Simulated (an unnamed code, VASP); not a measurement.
# Cross-check of TiTe2 between VASP and the unnamed code, part 2 of 2

One calculation is typed for both programs; each brings its own data sets. How far apart do they land? The cell is generated by rule, not measured, and may not be a known phase. The cell is taken from a series of runs on this material, whose earlier steps may have relaxed, scaled, displaced or heated it; both programs get it as it stands.

VASP 6.6.1 and the unnamed code.

So far: Set-up; the unnamed code: zone-centre phonons, r2SCAN.

### Step 3. VASP: zone-centre phonons, r2SCAN

Level of this step: r2SCAN, no spin polarisation; plane waves and PAW (Ti_sv, Te); invented cell (VASP).

The same cell, functional, mesh and smearing now go to VASP, with its own data sets.

Lines of VASP's logs that name or quote its potential files are left out.

INCAR

```
SYSTEM = TiTe2
PREC = Accurate
ENCUT = 550
EDIFF = 1E-08
NELM = 120
ISMEAR = 1
SIGMA = 0.15
LREAL = .FALSE.
ALGO = Normal
METAGGA = R2SCAN
LASPH = .TRUE.
NBANDS = 18
LORBIT = 11
LWAVE = .FALSE.
LCHARG = .FALSE.
ISIF = 2
IBRION = 6
NFREE = 2
POTIM = 0.015
NSW = 1
GGA_COMPAT = .FALSE.
LMIXTAU = .TRUE.
KPAR = 2
```

POSCAR

```
TiTe2
1.0
    0.0000000000      3.4400338818      3.4400338818
    3.4400338818      0.0000000000      3.4400338818
    3.4400338818      3.4400338818      0.0000000000
Ti Te
1 2
Direct
    0.0000000000      0.0000000000      0.0000000000
    0.2500000000      0.2500000000      0.2500000000
    0.7500000000      0.7500000000      0.7500000000
```

KPOINTS

```
Automatic mesh
0
Gamma
12 12 12
0 0 0
```

Potentials, in the order of the species: Ti_sv and Te (PBE family, release 64).

On the command line:

```
> mpirun -np 2 vasp_std
```

Numbers of over 12 decimals in the logs are rounded to 6 here.

What it wrote:

```text
[banner, memory and clock lines left out]
running    2 mpi-ranks, on    1 nodes
 distrk:  each k-point on    1 cores,    2 groups
 distr:  one band on    1 cores,    1 groups

 POSCAR found type information on POSCAR TiTe
 POSCAR found :  2 types and       3 ions
|                                                                             |
|               ----> ADVICE to this user running VASP <----                  |
|                                                                             |
|     You enforced a specific xc type in the INCAR file but a different       |
|     [... a line on the potential file left out ...]
|     I HOPE YOU KNOW WHAT YOU ARE DOING!                                     |
|                                                                             |

 LDA part: xc-table for (None), standard interpolation
 POSCAR, INCAR and KPOINTS ok, starting setup
 FFT: planning ... GRIDC
 FFT: planning ... GRID_SOFT
 FFT: planning ... GRID
 WAVECAR not read
 entering main loop
       N       E                     dE             d eps       ncg     rms          rms(c)
DAV:   1     0.134415876713E+03    0.13442E+03   -0.11371E+04  2592   0.132E+03
DAV:   2    -0.523078977827E+02   -0.18672E+03   -0.18309E+03  2694   0.329E+02
DAV:   3    -0.712787495303E+02   -0.18971E+02   -0.18375E+02  4330   0.919E+01
DAV:   4    -0.719901370084E+02   -0.71139E+00   -0.70311E+00  3194   0.165E+01
DAV:   5    -0.720179260418E+02   -0.27789E-01   -0.27711E-01  4058   0.324E+00    0.127E+01
DAV:   6    -0.676733675716E+02    0.43446E+01   -0.48417E+01  2984   0.490E+01    0.143E+01
DAV:   7    -0.649945353182E+02    0.26788E+01   -0.32702E+01  3096   0.337E+01    0.668E+00
DAV:   8    -0.646198245689E+02    0.37471E+00   -0.23320E+00  3260   0.892E+00    0.215E+00
DAV:   9    -0.646138168871E+02    0.60077E-02   -0.15222E+00  2864   0.765E+00    0.252E+00
DAV:  10    -0.648809669939E+02   -0.26715E+00   -0.37470E-01  2676   0.518E+00    0.143E+00
DAV:  11    -0.648644716569E+02    0.16495E-01   -0.17084E-01  2834   0.294E+00    0.424E-01
DAV:  12    -0.648503533648E+02    0.14118E-01   -0.63936E-02  2780   0.211E+00    0.310E-01
DAV:  13    -0.648763559016E+02   -0.26003E-01   -0.69495E-03  2672   0.739E-01    0.335E-01
DAV:  14    -0.648859082816E+02   -0.95524E-02   -0.12442E-02  2798   0.838E-01    0.146E-01
DAV:  15    -0.648891873819E+02   -0.32791E-02   -0.37380E-03  2772   0.520E-01    0.827E-02
DAV:  16    -0.648889965983E+02    0.19078E-03   -0.61250E-04  2960   0.216E-01    0.249E-02
DAV:  17    -0.648889726192E+02    0.23979E-04   -0.59899E-05  2994   0.646E-02    0.198E-02
DAV:  18    -0.648890644111E+02   -0.91792E-04   -0.45694E-05  2828   0.585E-02    0.108E-02
DAV:  19    -0.648890769010E+02   -0.12490E-04   -0.15232E-05  2984   0.431E-02    0.107E-02
DAV:  20    -0.648890775717E+02   -0.67071E-06   -0.12355E-06  3352   0.853E-03    0.657E-03
DAV:  21    -0.648890774514E+02    0.12027E-06   -0.13494E-06  2742   0.787E-03    0.113E-03
DAV:  22    -0.648890773048E+02    0.14666E-06   -0.33780E-07  2712   0.634E-03    0.105E-03
DAV:  23    -0.648890773072E+02   -0.24434E-08   -0.61671E-09  1656   0.755E-04
   1 F= -.64889077E+02 E0= -.64888510E+02  d E =-.170333E-02
[...]
2 F= -.64888725E+02 E0= -.64888149E+02  d E =-.172795E-02
[...]
3 F= -.64888725E+02 E0= -.64888149E+02  d E =-.172791E-02
[...]
4 F= -.64888665E+02 E0= -.64888099E+02  d E =-.169664E-02
 Finite differences progress:
  Degree of freedom:   2/  2
  Displacement:        1/  2
  Total:               3/  4
 bond charge predicted
       N       E                     dE             d eps       ncg     rms          rms(c)
DAV:   1    -0.648866616824E+02    0.20032E-02   -0.27477E-01 10320   0.215E+00    0.181E-01
DAV:   2    -0.648885869420E+02   -0.19253E-02   -0.95003E-03 11322   0.573E-01    0.569E-02
DAV:   3    -0.648886114821E+02   -0.24540E-04   -0.31128E-04 12736   0.141E-01    0.336E-02
DAV:   4    -0.648886625583E+02   -0.51076E-04   -0.16834E-04 11638   0.891E-02    0.331E-02
DAV:   5    -0.648886594972E+02    0.30611E-05   -0.52161E-05 11490   0.478E-02    0.209E-02
DAV:   6    -0.648886392094E+02    0.20288E-04   -0.50802E-05 10486   0.505E-02    0.355E-03
DAV:   7    -0.648886646561E+02   -0.25447E-04   -0.32109E-05 10322   0.427E-02    0.408E-03
DAV:   8    -0.648886646966E+02   -0.40511E-07   -0.89674E-07 10996   0.735E-03    0.168E-03
DAV:   9    -0.648886648465E+02   -0.14988E-06   -0.18918E-07 10974   0.385E-03    0.124E-03
DAV:  10    -0.648886648776E+02   -0.31162E-07   -0.76563E-08 10728   0.265E-03    0.275E-04
DAV:  11    -0.648886649006E+02   -0.22955E-07   -0.22302E-08  9768   0.136E-03    0.770E-05
DAV:  12    -0.648886649007E+02   -0.77762E-10   -0.12959E-09  5538   0.340E-04
   5 F= -.64888665E+02 E0= -.64888099E+02  d E =-.169664E-02
 Finite differences progress:
  Degree of freedom:   2/  2
  Displacement:        2/  2
  Total:               4/  4
```

OUTCAR, selected parts (step 3):

```text
ion  position               nearest neighbor table
   1  0.000  0.000  0.000-   3 2.98   3 2.98   3 2.98   2 2.98   3 2.98   2 2.98   2 2.98   2 2.98

  LATTYP: Found a face centered cubic cell.
 ALAT       =     6.8800677636

 Subroutine GETGRP returns: Found 48 space group operations
 (whereof 48 operations were pure point group operations)

The static configuration has the point symmetry O_h .

 Found     72 irreducible k-points:

   k-points           NKPTS =     72   k-points in BZ     NKDIM =     72   number of bands    NBANDS=     18

   dimension x,y,z NGX =    40 NGY =   40 NGZ =   40
   dimension x,y,z NGXF=    80 NGYF=   80 NGZF=   80

   ENCUT  =  550.0 eV  40.42 Ry    6.36 a.u.   9.30  9.30  9.30*2*pi/ulx,y,z

   NELECT =      24.0000    total number of electrons

 k-points in reciprocal lattice and weights: Automatic mesh
   0.00000000  0.00000000  0.00000000       0.001
   0.08333333  0.00000000  0.00000000       0.005
   0.16666667  0.00000000  0.00000000       0.005
   0.25000000  0.00000000  0.00000000       0.005
   0.33333333  0.00000000  0.00000000       0.005
   0.41666667  0.00000000  0.00000000       0.005
   0.50000000  0.00000000  0.00000000       0.002
   0.08333333  0.08333333  0.00000000       0.003
   0.16666667  0.08333333  0.00000000       0.014
[...]
-0.33333333  0.50000000  0.16666667       0.007
  -0.25000000  0.50000000  0.25000000       0.003

 average (electrostatic) potential at core
       1 -79.2716       2 -92.2683       3 -92.2683

 E-fermi :   7.4498

 k-point     1 :       0.0000    0.0000    0.0000
  band No.  band energies     occupation
    ...
     10       6.9665      2.00005
     11       6.9797      2.00009
     12       6.9935      2.00015
     13       7.3535      1.87608
     14       7.3551      1.86730
     15       9.4542     -0.00000
     16       9.4623     -0.00000
     17       9.4702     -0.00000
     18      10.5303      0.00000

 k-point     2 :       0.0833    0.0000    0.0000
  band No.  band energies     occupation
    ...
      8       2.8149      2.00000
      9       2.9078      2.00000
     10       6.6043      2.00000
     11       6.6156      2.00000
     12       6.6906      2.00000
     13       7.6070     -0.05878
     14       7.6161     -0.06608
     15       9.1912     -0.00000
     16       9.3731     -0.00000
     17       9.3877     -0.00000
    ...

 k-point     3 :       0.1667    0.0000    0.0000
  band No.  band energies     occupation
    ...
      8       2.9184      2.00000
      9       3.2561      2.00000
     10       6.0566      2.00000
     11       6.0726      2.00000
     12       6.0746      2.00000
     13       7.7784     -0.00823
     14       7.7922     -0.00579
     15       8.7633     -0.00000
     16       9.3033     -0.00000
     17       9.3221     -0.00000
    ...

  Total        0.0503011      0.0482235      0.0482235      0.0000000      0.0599239      0.0000000
  in kB        0.9898503      0.9489679      0.9489679      0.0000000      1.1792145      0.0000000
  external PRESSURE =       0.9625954 kB  Pullay stress =       0.0000000 kB

  energy-cutoff  :      550.00
  volume of cell :       81.42
      direct lattice vectors                 reciprocal lattice vectors
     0.000000000  3.440033882  3.440033882    -0.145347406  0.145347406  0.145347406
     3.440033882  0.000000000  3.440033882     0.145347406 -0.145347406  0.145347406
     3.440033882  3.440033882  0.000000000     0.145347406  0.145347406 -0.145347406

 POSITION                                       TOTAL-FORCE (eV/Angst)
 -----------------------------------------------------------------------------------
      0.00000      0.00000      0.00000        -0.023428      0.000000      0.000000
      1.70502      1.72002      1.72002         0.054125      0.000000      0.000000
      5.16005      5.16005      5.16005        -0.030697      0.000000      0.000000
 -----------------------------------------------------------------------------------
    total drift:                                0.000023      0.000000      0.000000

  FREE ENERGIE OF THE ION-ELECTRON SYSTEM (eV)
  ---------------------------------------------------
  free  energy   TOTEN  =       -64.8886649007 eV

  energy  without entropy=      -64.8869682579  energy(sigma->0) =      -64.88809935

 Eigenvectors and eigenvalues of the dynamical matrix
 ----------------------------------------------------

   1 f  =    4.344124 THz    27.294935 2PiTHz  144.904372 cm-1    17.965844 meV
             X         Y         Z           dx          dy          dz
      0.000000  0.000000  0.000000    -0.000000   -0.000000   -0.917402
      1.720017  1.720017  1.720017    -0.000000   -0.000000    0.281401
      5.160051  5.160051  5.160051    -0.000000    0.000000    0.281401

   2 f  =    4.344124 THz    27.294935 2PiTHz  144.904372 cm-1    17.965844 meV
             X         Y         Z           dx          dy          dz
      0.000000  0.000000  0.000000     0.113018   -0.910414   -0.000000
      1.720017  1.720017  1.720017    -0.034667    0.279257   -0.000000
      5.160051  5.160051  5.160051    -0.034667    0.279257    0.000000

   3 f  =    4.344124 THz    27.294935 2PiTHz  144.904372 cm-1    17.965844 meV
             X         Y         Z           dx          dy          dz
      0.000000  0.000000  0.000000     0.910414    0.113018   -0.000000
      1.720017  1.720017  1.720017    -0.279257   -0.034667    0.000000
      5.160051  5.160051  5.160051    -0.279257   -0.034667    0.000000

   4 f  =    3.291178 THz    20.679081 2PiTHz  109.781878 cm-1    13.611212 meV
             X         Y         Z           dx          dy          dz
      0.000000  0.000000  0.000000     0.000000    0.000000    0.000000
      1.720017  1.720017  1.720017     0.706803   -0.005604    0.019966
      5.160051  5.160051  5.160051    -0.706803    0.005604   -0.019966

   5 f  =    3.291178 THz    20.679081 2PiTHz  109.781878 cm-1    13.611212 meV
             X         Y         Z           dx          dy          dz
      0.000000  0.000000  0.000000    -0.000000    0.000000    0.000000
      1.720017  1.720017  1.720017     0.003211    0.702163    0.083412
      5.160051  5.160051  5.160051    -0.003211   -0.702163   -0.083412

   6 f  =    3.291178 THz    20.679081 2PiTHz  109.781878 cm-1    13.611212 meV
             X         Y         Z           dx          dy          dz
      0.000000  0.000000  0.000000     0.000000    0.000000   -0.000000
      1.720017  1.720017  1.720017     0.020487    0.083285   -0.701886
      5.160051  5.160051  5.160051    -0.020487   -0.083285    0.701886

   7 f/i=    0.002350 THz     0.014763 2PiTHz    0.078375 cm-1     0.009717 meV
             X         Y         Z           dx          dy          dz
      0.000000  0.000000  0.000000    -0.396007    0.038363    0.008912
      1.720017  1.720017  1.720017    -0.645517    0.062533    0.014527
      5.160051  5.160051  5.160051    -0.645517    0.062533    0.014527

   8 f/i=    0.002350 THz     0.014763 2PiTHz    0.078375 cm-1     0.009717 meV
             X         Y         Z           dx          dy          dz
      0.000000  0.000000  0.000000     0.017441    0.251560   -0.307874
      1.720017  1.720017  1.720017     0.028430    0.410058   -0.501854
      5.160051  5.160051  5.160051     0.028430    0.410058   -0.501854

   9 f/i=    0.002350 THz     0.014763 2PiTHz    0.078375 cm-1     0.009717 meV
             X         Y         Z           dx          dy          dz
      0.000000  0.000000  0.000000     0.035312    0.305972    0.252006
      1.720017  1.720017  1.720017     0.057560    0.498754    0.410786
      5.160051  5.160051  5.160051     0.057560    0.498754    0.410786

 ELASTIC MODULI CONTR FROM IONIC RELAXATION (kBar)
 Direction    XX          YY          ZZ          XY          YZ          ZX
 --------------------------------------------------------------------------------
 XX          -0.0000      0.0000     -0.0000     -0.0000      0.0000      0.0000
 YY           0.0000     -0.0000      0.0000     -0.0000     -0.0000     -0.0000
 ZZ          -0.0000      0.0000     -0.0000      0.0000     -0.0000      0.0000
 XY          -0.0000     -0.0000      0.0000   -111.0587     -0.0000      0.0000
 YZ           0.0000     -0.0000     -0.0000     -0.0000   -111.0587      0.0000
 ZX           0.0000     -0.0000      0.0000      0.0000      0.0000   -111.0587
 --------------------------------------------------------------------------------

 total charge
# of ion       s       p       d       tot
------------------------------------------
    1        2.140   6.073   1.820  10.033
    2        1.402   1.997   0.045   3.444
    3        1.402   1.997   0.045   3.444
--------------------------------------------------
tot          4.943  10.066   1.910  16.920

[... 3 further parts left out ...]
```

This run has no spin polarisation, so a moment on Ti, if there is one, isn't seen. The last energy, forces, stress and levels in OUTCAR belong to the last displaced cell, not to the cell of POSCAR.

Levels, forces or a CONTCAR printed for this step are those of its last displaced cell, not of the structure at rest.

### Step 4. Differences

Known differences besides the potentials themselves: VASP keeps PBE cores, the unnamed code makes them for the functional; the data sets hold 44 valence electrons in the unnamed code (on its default PAW (the set named soft_2) files) and 24 in VASP; the cutoff is 500 eV in the unnamed code and 550 eV in VASP; VASP uses finite displacements, the unnamed code perturbation theory; in our runs with r2SCAN, forces from VASP's data set Ti_sv part from the unnamed code's all-electron ones, so neither program is the reference here. Total energies have different zeros and are not compared.

Both answers:

```csv
quantity,unnamed code,VASP,difference
optical mode 1 to 3 (cm⁻¹),109.1,109.8,-0.60 %
optical mode 4 to 6 (cm⁻¹),143.0,144.9,-1.33 %
```

Modes are paired by rising frequency, not by their patterns, so a pair may set unlike modes beside each other; they are those without the splitting of longitudinal modes.

### Step 5. Outcome

```
r.m.s. difference of the optical zone-centre modes, each program's sorted by frequency (zone-centre phonons, r2SCAN) : 1.4 cm⁻¹
difference in optical mode 4 to 6 (zone-centre phonons, r2SCAN)                                                      : -1.3 %
```

In words: The r.m.s. difference of the optical zone-centre modes, each program's sorted by frequency is 1.4 cm⁻¹ (zone-centre phonons, r2SCAN). The data sets hold unlike numbers of valence electrons (44 in the unnamed code and 24 in VASP), so part of the differences may come from the potentials. Among the rows given in per cent, the largest difference of the zone-centre phonons, r2SCAN pair is in optical mode 4 to 6, -1.3 %. How closely two codes agree says nothing of how well the functional describes the real material.

[Lines on the potential files, build, host, timing and source positions are cut from VASP's logs without a mark.]

[Logs are printed without paths, hosts, clocks, repeated set-up lines and the standing remarks that a program may print on its own settings, such as how far it seeks lower states.]

[Hosts, paths, dates, database ids (printed as entryN), source tags and the programs' standing remarks are cut or masked in the printed files.]

[VASP runs that did not converge can be left out without a line of their own.]
